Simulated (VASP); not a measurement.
# Assorted molecules: excitations by TDDFT

PBE, TDDFT by the Casida equation, VASP 6.6.1. Kernel: local xc kernel; k mesh: 1 × 1 × 1. Cutoff, mesh and other numerical settings are chosen for each system.

| System | SMILES | First bright excitation (eV) | First excitation (eV) |
|---|---|---|---|
| KF | [F][K] | 3.45 | 3.45 |
| SiH₃F | F[SiH3] | 7.26 | 7.26 |
| P₂ | P#P | 6.70 | 3.68 |
| C₂H₂S | C#CS | 5.30 | 4.58 |
| GeSe | [Ge-]#[Se+] | 4.06 | 3.44 |
| InH₂BrO | [OH][InH][Br] | 4.72 | 4.66 |
| BBrCl₂ | ClB(Cl)Br | 6.00 | 4.64 |
| CBr₂ClF | FC(Cl)(Br)Br | 4.38 | 4.38 |
| CHBrClF | FC(Cl)Br | 5.62 | 5.62 |

Limits: Spin-orbit coupling is left out, which matters most with heavy elements.

## Input for KF

INCAR.step1:
```
SYSTEM = KF
ALGO = Normal
CSHIFT = 0.1
EDIFF = 1E-7
ENCUT = 480
GGA = PE
ISMEAR = 0
LASPH = .TRUE.
LCHARG = .FALSE.
LOPTICS = .TRUE.
LWAVE = .TRUE.
NBANDS = 112
NEDOS = 2000
PREC = Accurate
SIGMA = 0.02
```

INCAR.step2:
```
SYSTEM = KF
ALGO = TDHF
ANTIRES = 0
CSHIFT = 0.15
EDIFF = 1E-7
ENCUT = 480
ENCUTGW = 150
GGA = PE
IBSE = 2
ISMEAR = 0
ISTART = 1
LADDER = .FALSE.
LASPH = .TRUE.
LCHARG = .FALSE.
LFXC = .TRUE.
LHARTREE = .TRUE.
LWAVE = .FALSE.
NBANDS = 112
NBANDSO = 8
NBANDSV = 100
NBSEEIG = 6
NOMEGA = 1000
OMEGAMAX = 25
PREC = Accurate
PRECFOCK = Fast
SIGMA = 0.02
```

KPOINTS:
```
k-points
0
Gamma
  1 1 1
```

POSCAR:
```
KF
1.0
   13.9000000000      0.0000000000      0.0000000000
    0.0000000000     13.9000000000      0.0000000000
    0.0000000000      0.0000000000     13.9000000000
F K
1 1
Direct
    0.5670035957      0.4760935252      0.5336942446
    0.4329964043      0.5239064748      0.4663057554
```

Commands (each step's output is kept before the next begins):
```
cat potpaw_PBE.64/F/POTCAR potpaw_PBE.64/K_sv/POTCAR > POTCAR
cp INCAR.step1 INCAR
mpirun -np 4 vasp_gam > vasp.out
cp INCAR.step2 INCAR
mpirun -np 4 vasp_gam > vasp.out
```

Run times: 9 timed runs behind this (inputs of 2 to 5 atoms) needed 70 s to 5.4 min of wall time each (median 2.2 min), on 4 MPI ranks of various AMD EPYC and Intel Xeon processors. The hosts were shared, so the times are rough.
